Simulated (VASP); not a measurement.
```yaml
crystal:
  lattice:
    - [0.00000, 3.04053, 2.95468]
    - [2.95554, 0.00000, 2.95468]
    - [2.95554, 3.04053, 0.00000]
  atoms:
    - { symbol: Pb, position: [0.00000, 0.00000, 0.00000] }
    - { symbol: F, position: [0.25000, 0.25000, 0.25000] }
    - { symbol: F, position: [0.74033, 0.75967, 0.75967] }
```

The base run (VASP): PBE GGA, plane waves, VASP's PBE PAW potentials (set 64). Numerical set-up: 520 eV cut-off, 6×6×6 Γ-centred mesh, Gaussian smearing of 0.050 eV, potentials Pb_d F.

The base run took about 20 core-seconds. The timings are rough (shared machines, no repeats); factors under 2 mean little.

Pressures at a finite cut-off, here 520 eV, hold a Pulay part, which wasn't tested here.

```
setting                                          cost over the base run  electronic steps  pressure (GPa)
-----------------------------------------------  ----------------------  ----------------  --------------
base run                                                      reference                14            1.01
GGA = RE                                           within a factor of 2                13            3.38
GGA = PS                                           within a factor of 2                14           -2.60
IVDW = 12                                          within a factor of 2                14           -0.32
GGA = RP                                           within a factor of 2                13            4.17
IVDW = 11                                          within a factor of 2                14            0.37
GGA removed, LMIXTAU = .TRUE., METAGGA = R2SCAN              (withheld)        (withheld)      (withheld)
```

Question: Some entries are withheld; supply them.

Answer: 
- GGA removed, LMIXTAU = .TRUE., METAGGA = R2SCAN, cost over the base run: about 5 times
- GGA removed, LMIXTAU = .TRUE., METAGGA = R2SCAN, electronic steps: 21
- GGA removed, LMIXTAU = .TRUE., METAGGA = R2SCAN, pressure (GPa): -1.74

Left out are runs that failed, have no time on record or changed the cell.

The compound is PbF2 in the fluorite structure, the β form. The cell was not relaxed at this level, it is distorted from the ideal structure.
